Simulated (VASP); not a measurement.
# Ti4Ag4N3 (an interface model) in VASP: work function with PBE+D3(BJ)

Aim: the work function of Ti4Ag4N3 (an interface model) with PBE+D3(BJ).

Program: VASP 6.6.1. These are calculated values, not measurements. Logs are shortened: lines on timing, memory, paths and dates and some standing lists are left out, and cuts for length are marked.

### 1 The structure

The cell holds a interface, 11 atoms: a = 2.975 Å, b = 2.975 Å, c = 29.036 Å, α = 90.00°, β = 90.00°, γ = 120.00°.

The cell was built by a generator and needn't be a form met in nature.

### 2 Work function, PBE+D3(BJ)

Contents of INCAR:

```
SYSTEM = Ti4Ag4N3
ALGO     = Normal         ! electronic algorithm
DIPOL    = 0.5 0.5 0.458
EDIFF    = 1E-6           ! SCF threshold, eV
ENCUT    = 520            ! plane-wave cutoff, eV
GGA      = PE             ! functional
IDIPOL   = 3            
ISIF     = 2              ! what is computed and relaxed
ISMEAR   = 1              ! smearing method
IVDW     = 12             ! dispersion correction
KPAR     = 4            
LASPH    = .TRUE.         ! aspherical terms in the spheres
LCHARG   = .TRUE.         ! write CHGCAR
LDIPOL   = .TRUE.       
LREAL    = .FALSE.        ! projectors in reciprocal space
LVACPOTAV= .TRUE.       
LVHAR    = .TRUE.       
LWAVE    = .FALSE.        ! write WAVECAR
NELM     = 60             ! most SCF steps
PREC     = Accurate       ! precision mode
SIGMA    = 0.1            ! smearing width, eV
```

Contents of KPOINTS:

```
k-points
0
G
  13 13 1
  0 0 0
```

Contents of POSCAR:

```
Ti4Ag4N3                                
1.0
    2.9749537400      0.0000000000      0.0000000000
   -1.4874769200      2.5763856000      0.0000000000
    0.0000000000      0.0000000000     29.0359352800
  Ti              N               Ag            
     4     3     4
Selective dynamics
Direct
     0.0000000000000000    0.0000000000000000    0.2066404899999981   F   F   F
     0.6666669999999968    0.3333330000000032    0.2869782066581282   T   T   T
     0.3333330000000032    0.6666669999999968    0.3726826897609715   T   T   T
     0.0000000000000000    0.0000000000000000    0.4528838001093740   T   T   T
     0.3333330000000032    0.6666669999999968    0.2451466668226565   T   T   T
     0.0000000000000000    0.0000000000000000    0.3299709391210209   T   T   T
     0.6666669999999968    0.3333330000000032    0.4146960360011214   T   T   T
     0.0000000000000000    0.0000000000000000    0.5437605299104016   T   T   T
     0.6666669999999968    0.3333330000000032    0.6238165743210777   T   T   T
     0.3333330000000032    0.6666669999999968    0.7028267120593191   T   T   T
     0.0000000000000000    0.0000000000000000    0.7826642431256366   T   T   T
```

Potentials or basis: VASP PAW PBE potentials, release 64 (Ti_sv, N, Ag).

Launch:

```console
> cat potpaw_PBE.64/Ti_sv/POTCAR potpaw_PBE.64/N/POTCAR potpaw_PBE.64/Ag/POTCAR > POTCAR
> mpirun -np 4 vasp_std > vasp.out
```

OUTCAR:

```text
SYSTEM = Ti4Ag4N3
   EDIFF = 1E-6
   ENCUT = 520
   GGA = PE
   ISIF = 2
   ISMEAR = 1
   IVDW = 12
   LASPH = .TRUE.
   LREAL = .FALSE.
   NELM = 60
   PREC = Accurate
 IVDW          = 12

 ion  position               nearest neighbor table
   1  0.000  0.000  0.207-   5 2.05   5 2.05   5 2.05   2 2.90   2 2.90   2 2.90
   2  0.667  0.333  0.287-   5 2.10   5 2.10   5 2.10   6 2.12   6 2.12   6 2.12   1 2.90   1 2.90
                             1 2.90
   3  0.333  0.667  0.373-   7 2.11   7 2.11   7 2.11   6 2.12   6 2.12   6 2.12   4 2.89   4 2.89
                             4 2.89
   4  0.000  0.000  0.453-   7 2.04   7 2.04   7 2.04   8 2.64   3 2.89   3 2.89   3 2.89
   5  0.333  0.667  0.245-   1 2.05   1 2.05   1 2.05   2 2.10   2 2.10   2 2.10
   6  0.000  0.000  0.330-   3 2.12   3 2.12   3 2.12   2 2.12   2 2.12   2 2.12
   7  0.667  0.333  0.415-   4 2.04   4 2.04   4 2.04   3 2.11   3 2.11   3 2.11
   8  0.000  0.000  0.544-   4 2.64   9 2.89   9 2.89   9 2.89
   9  0.667  0.333  0.624-  10 2.87  10 2.87  10 2.87   8 2.89   8 2.89   8 2.89
  10  0.333  0.667  0.703-   9 2.87   9 2.87   9 2.87  11 2.89  11 2.89  11 2.89
  11  0.000  0.000  0.783-  10 2.89  10 2.89  10 2.89

  LATTYP: Found a hexagonal cell.
 ALAT       =     2.9749537400
 C/A-ratio  =     9.7601300113

  Lattice vectors:

 A1 = (   2.9749537400,   0.0000000000,   0.0000000000)
 A2 = (  -1.4874769200,   2.5763856000,   0.0000000000)
 A3 = (   0.0000000000,   0.0000000000,  29.0359352800)

Analysis of symmetry for initial positions (statically):
=====================================================================
 Subroutine PRICEL returns:
 Original cell was already a primitive cell.

 Routine SETGRP: Setting up the symmetry group for a
 hexagonal supercell.

 Subroutine GETGRP returns: Found  6 space group operations
 (whereof  6 operations were pure point group operations)
 out of a pool of 24 trial point group operations.

The static configuration has the point symmetry C_3v.

Analysis of symmetry for dynamics (positions and initial velocities):
=====================================================================
 Subroutine PRICEL returns:
 Original cell was already a primitive cell.

 Routine SETGRP: Setting up the symmetry group for a
 hexagonal supercell.

 Subroutine GETGRP returns: Found  6 space group operations
 (whereof  6 operations were pure point group operations)
 out of a pool of 24 trial point group operations.

The dynamic configuration has the point symmetry C_3v.

Analysis of constrained symmetry for selective dynamics:
=====================================================================
 Subroutine PRICEL returns:
 Original cell was already a primitive cell.

 Routine SETGRP: Setting up the symmetry group for a
 hexagonal supercell.

 Subroutine GETGRP returns: Found  6 space group operations
 (whereof  6 operations were pure point group operations)
 out of a pool of 24 trial point group operations.

The constrained configuration has the point symmetry C_3v.

 Subroutine INISYM returns: Found  6 space group operations
 (whereof  6 operations are pure point group operations),
 and found     1 'primitive' translations

----------------------------------------------------------------------------------------

                                     Primitive cell

  volume of cell :     222.5496

  direct lattice vectors                    reciprocal lattice vectors
     2.974953740  0.000000000  0.000000000     0.336139681  0.194070335  0.000000000
    -1.487476920  2.576385600  0.000000000     0.000000000  0.388140657  0.000000000
     0.000000000  0.000000000 29.035935280     0.000000000  0.000000000  0.034440082

  length of vectors
     2.974953740  2.974953840 29.035935280     0.388140670  0.388140657  0.034440082

  position of ions in fractional coordinates (direct lattice)
     0.000000000  0.000000000  0.206640490
     0.666667000  0.333333000  0.286978207
     0.333333000  0.666667000  0.372682690
     0.000000000  0.000000000  0.452883800
     0.333333000  0.666667000  0.245146667
     0.000000000  0.000000000  0.329970939
     0.666667000  0.333333000  0.414696036
     0.000000000  0.000000000  0.543760530
     0.666667000  0.333333000  0.623816574
     0.333333000  0.666667000  0.702826712
     0.000000000  0.000000000  0.782664243
[... 29 lines left out ...]

  Length of vectors
     0.029856975  0.029856974  0.034440082

  Shift w.r.t. Gamma in fractional coordinates (k-lattice)
     0.000000000  0.000000000  0.000000000

 Subroutine IBZKPT returns following result:
 ===========================================

 Found     21 irreducible k-points:

 Following reciprocal coordinates:
            Coordinates               Weight
  0.000000  0.000000  0.000000      1.000000
  0.076923  0.000000  0.000000      6.000000
  0.153846 -0.000000  0.000000      6.000000
  0.230769  0.000000  0.000000      6.000000
  0.307692 -0.000000  0.000000      6.000000
  0.384615  0.000000  0.000000      6.000000
[... 13 lines left out ...]
  0.384615  0.230769  0.000000      6.000000
  0.307692  0.307692  0.000000      6.000000
   k-points           NKPTS =     21   k-points in BZ     NKDIM =     21   number of bands    NBANDS=     64
   number of dos      NEDOS =    301   number of ions     NIONS =     11
   total plane-waves  NPLWV = 124416
   dimension x,y,z NGX =    24 NGY =   24 NGZ =  216
   dimension x,y,z NGXF=    48 NGYF=   48 NGZF=  432
   ions per type =               4   3   4
   NGX,Y,Z   is equivalent  to a cutoff of  13.41, 13.41, 12.37 a.u.
   NGXF,Y,Z  is equivalent  to a cutoff of  26.82, 26.82, 24.73 a.u.
 SYSTEM =  Ti4Ag4N3
   PREC   = accura    normal or accurate (medium, high low for compatibility)
   ISTART =      0    job   : 0-new  1-cont  2-samecut
   ICHARG =      2    charge: 1-file 2-atom 10-const
   ISPIN  =      1    spin polarized calculation?
   LNONCOLLINEAR =      F non collinear calculations
   LSORBIT =      F    spin-orbit coupling
   LASPH  =      T    aspherical Exc in radial PAW
   ENCUT  =  520.0 eV  38.22 Ry    6.18 a.u.   5.53  5.53 53.99*2*pi/ulx,y,z
   NELM   =     60;   NELMIN=  2; NELMDL= -5     # of ELM steps
   EDIFF  = 0.1E-05   stopping-criterion for ELM
   LREAL  =      F    real-space projection
   EDIFFG = 0.1E-04   stopping-criterion for IOM
   NSW    =      0    number of steps for IOM
   IBRION =     -1    ionic relax: 0-MD 1-quasi-New 2-CG
   NFREE  =      0    steps in history (QN), initial steepest desc. (CG)
   ISIF   =      2    stress and relaxation
   ISYM   =      2    0-nonsym 1-usesym 2-fastsym
   POTIM  = 0.5000    time-step for ionic-motion
   TEBEG  =    0.0;   TEEND  =   0.0 temperature during run
   PSTRESS=    0.0 pullay stress
   NELECT =     107.0000    total number of electrons
   NUPDOWN=      -1.0000    fix difference up-down
   EMIN   =  10.00;   EMAX   =-10.00  energy-range for DOS
   EFERMI =   0.00;   METHOD = LEGACY
   ISMEAR =     1;   SIGMA  =   0.10  broadening in eV -4-tet -1-fermi 0-gaus
   EFERMI_NEDOS =   21; number of points for ismear=-14 and -15
   IALGO  =     38    algorithm
   IMIX   =      4    mixing-type and parameters
     AMIX     =   0.40;   BMIX     =  1.00
     AMIX_MAG =   1.60;   BMIX_MAG =  1.00
  volume/ion in A,a.u.               =      20.23       136.53
  Fermi-wavevector in a.u.,A,eV,Ry     =   1.282509  2.423591 22.379265  1.644830
  Thomas-Fermi vector in A             =   2.414816
   LORBIT       =      0    0 simple, 1 ext, 2 COOP (PROOUT), +10 PAW based schemes
   GGA     = PE    functional components
   LHFCALC =     F    Hartree Fock is set to
   AEXX    =    0.0000 exact exchange contribution
   IVDW    =    12    specifies the selected vdW correction
   LEPSILON=     F    determine dielectric tensor
   LRPA    =     F    only Hartree local field effects (RPA)
 non-spin polarized calculation
 Methfessel and Paxton  Order N= 1 SIGMA  =   0.10
  energy-cutoff  :      520.00
  volume of cell :      222.55
 maximum number of plane-waves:      6107
 NGX is ok and might be reduce to    24
   NGX = 11   NGY = 11   NGZ =107

 dipolmoment           0.000000      0.000000      0.010647 electrons x Angstroem

 number of electron     107.0000011 magnetization

 dipolmoment           0.000000      0.000000     -0.017548 electrons x Angstroem

 Free energy of the ion-electron system (eV)
  ---------------------------------------------------
  ext. energy  EPLUGINS =         0.00000000
  ---------------------------------------------------
  free energy    TOTEN  =       -76.14808541 eV

  energy without entropy =      -76.14574092  energy(sigma->0) =      -76.14730391

 E-fermi :   4.6324     XC(G=0):  -8.7038

 val. band max:        4.6318474070   @ k =   0.3077   0.3077   0.0000
 cond. band min:       4.6726727142   @ k =   0.3846   0.2308   0.0000
 fundamental gap:      0.0408253072
 Fermi energy:         4.6323880756

 k-point     1 :       0.0000    0.0000    0.0000
  band No.  band energies     occupation
      1     -52.9831      2.00000
      2     -52.9320      2.00000
      3     -52.5299      2.00000
      4     -52.4986      2.00000
      5     -29.5587      2.00000
      6     -29.3079      2.00000
[... 1396 lines left out ...]
     63       7.3880      0.00000
     64       7.5502      0.00000

------------------------ aborting loop because EDIFF is reached ----------------------------------------

 Edisp (eV)   -4.99991

 E8    (eV) :    -2.1999

  FORCE on cell =-STRESS in cart. coord.  units (eV):
  Direction    XX          YY          ZZ          XY          YZ          ZX
  --------------------------------------------------------------------------------------
  -------------------------------------------------------------------------------------
  Total      -4.55563    -4.55563    -0.33404     0.00000     0.00000     0.00000
  in kB     -32.79686   -32.79687    -2.40479     0.00000     0.00000     0.00000
  external pressure =      -22.67 kB  Pullay stress =        0.00 kB

 VOLUME and BASIS-vectors are now :
 -----------------------------------------------------------------------------
  energy-cutoff  :      520.00
  volume of cell :      222.55
      direct lattice vectors                 reciprocal lattice vectors
     2.974953740  0.000000000  0.000000000     0.336139681  0.194070335  0.000000000
    -1.487476920  2.576385600  0.000000000     0.000000000  0.388140657  0.000000000
     0.000000000  0.000000000 29.035935280     0.000000000  0.000000000  0.034440082

 POSITION                                       TOTAL-FORCE (eV/Angst)
 -----------------------------------------------------------------------------------
      0.00000      0.00000      6.00000        -0.000000      0.000000      0.012555
      1.48748      0.85879      8.33268         0.000000     -0.000000      0.013589
     -0.00000      1.71759     10.82119        -0.000000      0.000000      0.007483
      0.00000      0.00000     13.14990         0.000000      0.000000     -0.003890
     -0.00000      1.71759      7.11806         0.000000     -0.000000     -0.019116
      0.00000      0.00000      9.58101        -0.000000      0.000000     -0.004284
      1.48748      0.85879     12.04109         0.000000     -0.000000      0.015988
      0.00000      0.00000     15.78860        -0.000000      0.000000     -0.012085
      1.48748      0.85879     18.11310        -0.000000      0.000000     -0.010941
     -0.00000      1.71759     20.40723         0.000000      0.000000      0.012376
      0.00000      0.00000     22.72539        -0.000000      0.000000     -0.011675
 -----------------------------------------------------------------------------------
    total drift:                               -0.000000      0.000000     -0.003228

  FREE ENERGIE OF THE ION-ELECTRON SYSTEM (eV)
  ---------------------------------------------------
  free  energy   TOTEN  =       -81.1479930712 eV

  energy  without entropy=      -81.1456485799  energy(sigma->0) =      -81.14721157

 vacuum level on the upper side and lower side of the slab         8.868         9.284
```

Run time: 3.7 min. Hardware: 4 MPI ranks of Intel Xeon 6975P-C (Granite Rapids), shared host; peak memory 0.51 GiB.

Results:

```yaml
Free_energy: -81.1480 eV
Largest_force: 0.019 eV/Å
Band_gap_on_the_k_mesh: none (metal or under the smearing width)
Dispersion_energy_per_atom: -0.455 eV
Work_function_of_the_upper_face: 4.24 eV
Work_function_of_the_lower_face: 4.65 eV
```

Forces in eV/Å, atoms in the order of the input:
```
Ti   0.000  0.000  0.013
Ti   0.000  0.000  0.014
Ti   0.000  0.000  0.007
Ti   0.000  0.000 -0.004
N    0.000  0.000 -0.019
N    0.000  0.000 -0.004
N    0.000  0.000  0.016
Ag   0.000  0.000 -0.012
Ag   0.000  0.000 -0.011
Ag   0.000  0.000  0.012
Ag   0.000  0.000 -0.012
```
